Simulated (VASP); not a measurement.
OSZICAR of a VASP run on Ge16H8Si:

**OSZICAR**
```
       N       E                     dE             d eps       ncg     rms          rms(c)
DAV:   1    -0.204685912360E+03   -0.20469E+03   -0.99924E-05  2404   0.291E-02    0.925E-03
DAV:   2    -0.204685903888E+03    0.84726E-05   -0.34229E-05  2544   0.213E-02    0.501E-03
DAV:   3    -0.204685901735E+03    0.21527E-05   -0.91524E-06  2376   0.936E-03    0.263E-03
DAV:   4    -0.204685901620E+03    0.11515E-06   -0.36888E-06  2160   0.532E-03
   1 F= -.20468590E+03 E0= -.20468590E+03  d E =-.945940E-14
```

**Question.** Which electronic solver shows in the log?

**Answer.** It is blocked Davidson (ALGO = Normal, or the opening steps of other solvers). The INCAR had ALGO = Normal.

**Question.** Can the final energy be trusted as converged?

**Answer.** The run converged. It stopped with EDIFF = 1E-6, NELM = 100 (PBE GGA, plane waves, VASP's PBE PAW potentials (set 64)). This holds for the electronic energy at fixed atoms: the run is a single static step, and forces of up to 0.20 eV/Å remain, so the geometry is not fully relaxed.

The cell is a thin Ge(100) slab (diamond structure) with vacuum, with two SiH3 groups and H on one face and H on the other.
